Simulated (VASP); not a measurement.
Method: PBE GGA, VASP's PBE PAW potentials (set 64) (plane waves; VASP).

VASP ran on this input.

**KPOINTS**
```
K-points
0
gamma
 14 14 14
0 0 0
```

POSCAR:
```
Nb
1
   -1.6502080000     1.6386780000     1.6279800000
    1.6502080000    -1.6386780000     1.6279800000
    1.6502080000     1.6386780000    -1.6279800000
Nb
1
Direct
  0.0000000000   0.0000000000   0.0000000000
```

### INCAR
```
! general
SYSTEM   =  Nb
PREC     =  Accurate
ENCUT    =  400   ! plane-wave cut-off (eV)
LREAL    =  .FALSE.   ! projection in real space or not
LASPH    =  .TRUE.   ! aspherical one-centre terms

! electronic loop
EDIFF    =  1E-6
NELM     =  100   ! most electronic steps
ALGO     =  Normal
LMAXMIX  =  4

! smearing
ISMEAR   =  1   ! Methfessel-Paxton
SIGMA    =  0.1   ! width (eV)

! functional
GGA      =  PE

! ions
ISIF     =  2

! output
LWAVE    =  .FALSE.
LCHARG   =  .FALSE.
```

POTCAR, in this order: Nb_sv (PBE.64 set). Program: vasp_std.

Problem. What does the run give for the energy per atom (σ→0), pressure, band gap (on the k-mesh)?

Solution. 
| Property | Value |
|---|---|
| energy per atom (σ→0) | -10.200 eV/atom |
| band gap (on the k-mesh) | none (metal, semimetal or under 0.01 eV) |
| pressure | 4.37 GPa |

### OSZICAR
```
...
DAV:   6    -0.102377354769E+02    0.36767E+00   -0.72110E-01 13122   0.110E+01    0.272E+00
DAV:   7    -0.101950600671E+02    0.42675E-01   -0.22389E-01 13276   0.599E+00    0.911E-01
DAV:   8    -0.101996322909E+02   -0.45722E-02   -0.11001E-02  9862   0.157E+00    0.584E-02
DAV:   9    -0.101996556494E+02   -0.23358E-04   -0.85868E-04 14250   0.311E-01    0.406E-02
DAV:  10    -0.101996678204E+02   -0.12171E-04   -0.20799E-05  9908   0.664E-02    0.144E-02
DAV:  11    -0.101996591561E+02    0.86643E-05   -0.42678E-06  9624   0.370E-02    0.281E-03
DAV:  12    -0.101996591315E+02    0.24606E-07   -0.12167E-07  4878   0.523E-03
   1 F= -.10199659E+02 E0= -.10199687E+02  d E =0.827080E-04
```

The compound is Nb in the bcc structure. The cell was not relaxed at this level, and its lattice is slightly strained from cubic to body-centred orthorhombic (Immm).
